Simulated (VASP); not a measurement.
Output of a VASP run:

### OSZICAR
```
       N       E                     dE             d eps       ncg     rms          rms(c)
DAV:   1     0.514394858163E+03    0.51439E+03   -0.30858E+04  2448   0.113E+03
DAV:   2    -0.390968706796E+02   -0.55349E+03   -0.53920E+03  2291   0.380E+02
DAV:   3    -0.661655281000E+02   -0.27069E+02   -0.26676E+02  2460   0.779E+01
DAV:   4    -0.666836397794E+02   -0.51811E+00   -0.51679E+00  2464   0.101E+01
DAV:   5    -0.666952736614E+02   -0.11634E-01   -0.11628E-01  2671   0.145E+00    0.323E+01
DAV:   6    -0.641549994105E+02    0.25403E+01   -0.21329E+01  2346   0.261E+01    0.757E+00
DAV:   7    -0.637325752763E+02    0.42242E+00   -0.29476E+00  2344   0.942E+00    0.746E+00
DAV:   8    -0.636262463975E+02    0.10633E+00   -0.39576E-01  2255   0.347E+00    0.755E-01
DAV:   9    -0.636247835235E+02    0.14629E-02   -0.17130E-02  2577   0.634E-01    0.474E-01
DAV:  10    -0.636242283118E+02    0.55521E-03   -0.26398E-03  2362   0.324E-01    0.121E-01
DAV:  11    -0.636242044416E+02    0.23870E-04   -0.25395E-04  2429   0.869E-02    0.537E-02
DAV:  12    -0.636242038466E+02    0.59508E-06   -0.14927E-05  2213   0.215E-02    0.116E-02
DAV:  13    -0.636242006955E+02    0.31510E-05   -0.24830E-06  1522   0.920E-03    0.398E-03
DAV:  14    -0.636242003401E+02    0.35546E-06   -0.30800E-07  1221   0.290E-03
   1 F= -.63624200E+02 E0= -.63624200E+02  d E =-.184491E-14
```

OUTCAR:
```
------------------------ aborting loop because EDIFF is reached ----------------------------------------
  FORCE on cell =-STRESS in cart. coord.  units (eV):
  Direction    XX          YY          ZZ          XY          YZ          ZX
  --------------------------------------------------------------------------------------
  Total        2.4697422      2.4697422      2.4697422     -0.0000000      0.0000000     -0.0000000
  in kB       37.9041543     37.9041543     37.9041543     -0.0000000      0.0000000     -0.0000000
  external PRESSURE =      37.9041543 kB  Pullay stress =       0.0000000 kB
  volume of cell :      104.39
      direct lattice vectors                 reciprocal lattice vectors
     4.708600000  0.000000000  0.000000000     0.212377352  0.000000000  0.000000000
     0.000000000  4.708600000  0.000000000     0.000000000  0.212377352  0.000000000
     0.000000000  0.000000000  4.708600000     0.000000000  0.000000000  0.212377352
 POSITION                                       TOTAL-FORCE (eV/Angst)
 -----------------------------------------------------------------------------------
      0.76477      1.58953      3.11907        -0.037177      0.037177     -0.037177
      1.58953      3.11907      0.76477         0.037177     -0.037177     -0.037177
      3.11907      0.76477      1.58953        -0.037177     -0.037177      0.037177
      3.94383      3.94383      3.94383         0.037177      0.037177      0.037177
      4.09926      2.96364      1.74496        -0.058966      0.058966     -0.058966
      2.96364      1.74496      4.09926         0.058966     -0.058966     -0.058966
      1.74496      4.09926      2.96364        -0.058966     -0.058966      0.058966
      0.60934      0.60934      0.60934         0.058966      0.058966      0.058966
 -----------------------------------------------------------------------------------
    total drift:                                0.000002      0.000001     -0.000000
  FREE ENERGIE OF THE ION-ELECTRON SYSTEM (eV)
  ---------------------------------------------------
  free  energy   TOTEN  =       -63.6242003401 eV

  energy  without entropy=      -63.6242003401  energy(sigma->0) =      -63.62420034
```
(Selected blocks of OUTCAR.)

### POSCAR
```
SiRu
1
    4.7086000000     0.0000000000     0.0000000000
    0.0000000000     4.7086000000     0.0000000000
    0.0000000000     0.0000000000     4.7086000000
Si Ru
4 4
Direct
  0.1624200000   0.3375800000   0.6624200000
  0.3375800000   0.6624200000   0.1624200000
  0.6624200000   0.1624200000   0.3375800000
  0.8375800000   0.8375800000   0.8375800000
  0.8705900000   0.6294100000   0.3705900000
  0.6294100000   0.3705900000   0.8705900000
  0.3705900000   0.8705900000   0.6294100000
  0.1294100000   0.1294100000   0.1294100000
```

Q: Reconstruct the remaining input files.

A: One answer among several that fit: the input of the run itself, PBE GGA, plane waves, VASP's PBE PAW potentials (set 64).

### INCAR
```
SYSTEM = SiRu
PREC = Accurate
ENCUT = 300
EDIFF = 1E-6
NELM = 100
ALGO = Normal
LREAL = .FALSE.
LASPH = .TRUE.
ISMEAR = 0
SIGMA = 0.02
GGA = PE
LMAXMIX = 4
LWAVE = .FALSE.
LCHARG = .FALSE.
ISIF = 2
```

KPOINTS:
```
kpoints
0
Gamma
  7 7 7
0 0 0
```

POTCAR, in this order: Si Ru_pv (PBE.64 set). Program: vasp_std.

At this cut-off the stress carries a Pulay error, which pulls relaxed volumes low.

The structure comes from a computed database's SiRu entry; how it stands against other phases isn't given here. The cell was not relaxed at this level.
